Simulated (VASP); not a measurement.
Method: PBE GGA, VASP's PBE PAW potentials (set 64) (plane waves; VASP 6.6.1).

The input files of a VASP run:

### INCAR
```
EDIFF  =  1E-7
PREC  =  Accurate
ICHARG  =  11
LWAVE  =  .FALSE.
LORBIT  =  11
SYSTEM  =  InSb
LCHARG  =  .FALSE.
ALGO  =  Normal   # blocked Davidson
LASPH  =  .TRUE.
GGA  =  PE
NELM  =  100   # most electronic steps
LREAL  =  .FALSE.
ISMEAR  =  0   # Gaussian
ENCUT  =  400   # plane-wave cut-off (eV)
LMAXMIX  =  4
SIGMA  =  0.05
```

POSCAR:
```
InSb
1
    0.0000000000     3.3163907709     3.3163907709
    3.3163907709     0.0000000000     3.3163907709
    3.3163907709     3.3163907709     0.0000000000
In Sb
1 1
Direct
  0.0000000000   0.0000000000   0.0000000000
  0.2500000000   0.2500000000   0.2500000000
```

### KPOINTS
```
k-points along high-symmetry lines
15
Line-mode
Reciprocal
  0.000000   0.000000   0.000000 ! GAMMA
 -0.500000  -0.500000   0.000000 ! X

 -0.500000  -0.500000   0.000000 ! X
 -0.375000  -0.375000   0.250000 ! U

 -0.375000  -0.000000   0.375000 ! K
  0.000000   0.000000   0.000000 ! GAMMA

  0.000000   0.000000   0.000000 ! GAMMA
  0.000000   0.000000   0.500000 ! L

  0.000000   0.000000   0.500000 ! L
 -0.500000  -0.250000   0.250000 ! W

 -0.500000  -0.250000   0.250000 ! W
 -0.500000  -0.500000   0.000000 ! X
```

POTCAR, in this order: In_d Sb (PBE.64 set). Program: vasp_std. Read from the step before: CHGCAR.

What VASP printed:

**OSZICAR**
```
       N       E                     dE             d eps       ncg     rms          rms(c)
DAV:   1     0.102008775825E+03    0.10201E+03   -0.69533E+03  2340   0.111E+03
DAV:   2     0.102641362272E+01   -0.10098E+03   -0.98612E+02  2450   0.277E+02
DAV:   3    -0.560941675437E+01   -0.66358E+01   -0.65433E+01  3080   0.810E+01
DAV:   4    -0.578250054413E+01   -0.17308E+00   -0.17293E+00  2822   0.159E+01
DAV:   5    -0.579043192805E+01   -0.79314E-02   -0.79311E-02  3414   0.262E+00
DAV:   6    -0.579062409184E+01   -0.19216E-03   -0.19216E-03  2981   0.379E-01
DAV:   7    -0.579063072480E+01   -0.66330E-05   -0.66332E-05  3471   0.666E-02
DAV:   8    -0.579063082576E+01   -0.10096E-06   -0.10080E-06  2848   0.878E-03
DAV:   9    -0.579063082723E+01   -0.14693E-08   -0.20137E-08  1905   0.166E-03
   1 F= -.57906308E+01 E0= -.57890813E+01  d E =-.309905E-02
```

File OUTCAR:
```
 val. band max:        4.3893173423   @ k =   0.0000   0.0000   0.0000

 cond. band min:       4.5748978251   @ k =   0.0000   0.0000   0.0357



 k-point     1 :       0.0000    0.0000    0.0000
  band No.  band energies     occupation
      1     -10.0804      2.00000
      2     -10.0804      2.00000
      3     -10.0804      2.00000
      4     -10.0133      2.00000
      5     -10.0133      2.00000
      6      -5.9030      2.00000
      7       3.8046      2.00000
      8       4.3893      1.46024
      9       4.3893      1.46024
     10       4.3893      1.46023
     11       7.3549      0.00000
     12       7.3549      0.00000
     13       7.3549      0.00000

 k-point     2 :      -0.0357   -0.0357    0.0000
  band No.  band energies     occupation
      1     -10.0812      2.00000
      2     -10.0799      2.00000
      3     -10.0799      2.00000
      4     -10.0134      2.00000
      5     -10.0132      2.00000
      6      -5.8890      2.00000
      7       3.5234      2.00000
      8       4.3390      1.95832
      9       4.3390      1.95832
     10       4.6657      0.00000
     11       7.2998      0.00000
     12       7.4236      0.00000
     13       7.4236      0.00000

 k-point     3 :      -0.0714   -0.0714    0.0000
  band No.  band energies     occupation
      1     -10.0836      2.00000
      2     -10.0787      2.00000
      3     -10.0787      2.00000
      4     -10.0138      2.00000
      5     -10.0129      2.00000
      6      -5.8470      2.00000
      7       3.0688      2.00000
      8       4.2016      2.00000
      9       4.2016      2.00000
     10       5.1017      0.00000
     11       7.1570      0.00000
     12       7.6161      0.00000
     13       7.6161      0.00000

 k-point     4 :      -0.1071   -0.1071    0.0000
  band No.  band energies     occupation
      1     -10.0876      2.00000
      2     -10.0767      2.00000
      3     -10.0767      2.00000
      4     -10.0145      2.00000
...
```

The density is held fixed in this step, so its total energy and stress have no physical meaning. Unless said otherwise, spin-orbit coupling is left out, though it shifts the bands of the heavy elements here.

The band edges that VASP prints don't enclose a gap. With 18 electrons nine bands are filled, and bands 9 and 10 touch at Γ in the partly filled threefold level at 4.3893 eV, so PBE gives no gap here.

The compound is InSb in the zinc blende structure. It was relaxed first, which changed the volume by +7 %.
